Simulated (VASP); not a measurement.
Consider the following.

```xyz
3
Lattice="1.4999 -2.5979 0.0000 1.4999 2.5979 0.0000 0.0000 0.0000 3.2770" Properties=species:S:1:pos:R:3 pbc="T T T"
Al     0.0000     0.0000     3.2770
B      1.4999     0.8660     1.6385
B      1.4999    -0.8660     1.6385
```

Calculation: TPSS meta-GGA, VASP's PBE PAW potentials (set 64) (plane waves; VASP). Numerical set-up: 520 eV cut-off, 13×13×10 Γ-centred mesh, tetrahedra with Blöchl corrections, potentials Al B.

### Question
Predict the energy per atom (σ→0), band gap (over mesh and band path) with the smallest direct gap where there is one.

### Answer

| Item | Value |
|---|---|
| band gap (over mesh and band path) | none (metal, semimetal or under 0.01 eV) |
| energy per atom (σ→0) | -7.947 eV/atom |

Only differences to runs with the same potentials and settings are physical.

The compound is AlB2 in the AlB2 type structure. It was relaxed first. The electron count is odd and the run is not spin-polarised, which forces a metal.
